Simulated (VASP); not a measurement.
Computed with PBE0 hybrid, VASP's PBE PAW potentials (set 64) (plane waves; VASP).

Input for VASP

INCAR:
```
! general
SYSTEM   = GaN
PREC     = Accurate
ENCUT    = 400
LREAL    = F
LASPH    = T
ISYM     = 3

! electronic loop
EDIFF    = 1E-6
NELM     = 100
ALGO     = Normal
LMAXMIX  = 4

! smearing
ISMEAR   = 0
SIGMA    = 0.01

! functional
GGA      = PE
LHFCALC  = T
AEXX     = 0.25
HFRCUT   = -1
PRECFOCK = Fast

! ions
ISIF     = 2

! output
LWAVE    = F
LCHARG   = F
```

File KPOINTS:
```
Automatic mesh
0
Gamma
5 5 5
0 0 0
```

### POSCAR
```
GaN
1
    0.0000000000     2.2535000000     2.2535000000
    2.2535000000     0.0000000000     2.2535000000
    2.2535000000     2.2535000000     0.0000000000
Ga N
1 1
Direct
  0.0072040000   0.0142670000  -0.0186060000
  0.7427960000   0.7357330000   0.7686060000
```

POTCAR, in this order: Ga_d N (PBE.64 set). Program: vasp_std.

The run wrote:

### OSZICAR
```
       N       E                     dE             d eps       ncg     rms          rms(c)
DAV:   1    -0.404725751827E+03   -0.40473E+03   -0.88038E+03  1723   0.226E+03
DAV:   2    -0.492940977627E+03   -0.88215E+02   -0.83542E+02  1813   0.334E+02
DAV:   3    -0.498843192793E+03   -0.59022E+01   -0.58713E+01  1878   0.801E+01
DAV:   4    -0.498921411684E+03   -0.78219E-01   -0.78181E-01  1968   0.990E+00
DAV:   5    -0.179654858191E+02    0.48096E+03   -0.29976E+00  1953   0.651E+01    0.835E+00
DAV:   6    -0.152033787205E+02    0.27621E+01   -0.60761E+00  2242   0.402E+01    0.298E+00
DAV:   7    -0.156140694400E+02   -0.41069E+00   -0.12924E+00  1728   0.113E+01    0.249E+00
DAV:   8    -0.155791706233E+02    0.34899E-01   -0.59151E-02  1888   0.631E+00    0.158E+00
DAV:   9    -0.155612394844E+02    0.17931E-01   -0.55223E-02  1773   0.312E+00    0.735E-01
DAV:  10    -0.155621201970E+02   -0.88071E-03   -0.11794E-02  2027   0.117E+00    0.296E-01
DAV:  11    -0.155609919839E+02    0.11282E-02   -0.75999E-04  2590   0.861E-01    0.171E-01
DAV:  12    -0.155607774975E+02    0.21449E-03   -0.45391E-04  2225   0.352E-01    0.109E-01
DAV:  13    -0.155607511686E+02    0.26329E-04   -0.11127E-04  2013   0.108E-01    0.692E-02
DAV:  14    -0.155607377666E+02    0.13402E-04   -0.18585E-05  1953   0.521E-02    0.408E-02
DAV:  15    -0.155607368427E+02    0.92385E-06   -0.83809E-06  2019   0.307E-02
   1 F= -.15560737E+02 E0= -.15560737E+02  d E =-.562610E-54
```

OUTCAR:
```
------------------------ aborting loop because EDIFF is reached ----------------------------------------
  FORCE on cell =-STRESS in cart. coord.  units (eV):
  Direction    XX          YY          ZZ          XY          YZ          ZX
  --------------------------------------------------------------------------------------
  Total       -0.4576975     -0.5039421     -0.6335405     -0.7421223     -0.0296522      0.3495562
  in kB      -32.0395536    -35.2767497    -44.3488451    -51.9497413     -2.0757007     24.4694917
  external PRESSURE =     -37.2217161 kB  Pullay stress =       0.0000000 kB
  volume of cell :       22.89
      direct lattice vectors                 reciprocal lattice vectors
     0.000000000  2.253500000  2.253500000    -0.221877080  0.221877080  0.221877080
     2.253500000  0.000000000  2.253500000     0.221877080 -0.221877080  0.221877080
     2.253500000  2.253500000  0.000000000     0.221877080  0.221877080 -0.221877080
  FREE ENERGIE OF THE ION-ELECTRON SYSTEM (eV)
  ---------------------------------------------------
  free  energy   TOTEN  =       -15.5607368427 eV

  energy  without entropy=      -15.5607368427  energy(sigma->0) =      -15.56073684

  exchange ACFDT corr.  =         0.00000000  see jH, gK, PRB 81, 115126
```
(Selected blocks of OUTCAR.)

At this cut-off the stress carries a Pulay error, which pulls relaxed volumes low.

The structure comes from a computed database's GaN entry; how it stands against other phases isn't given here. The cell was not relaxed at this level, atoms are displaced from their ideal sites. The k-mesh is coarse (spacing up to 0.48 per Å, 2π included), so the numbers may not be converged in it.
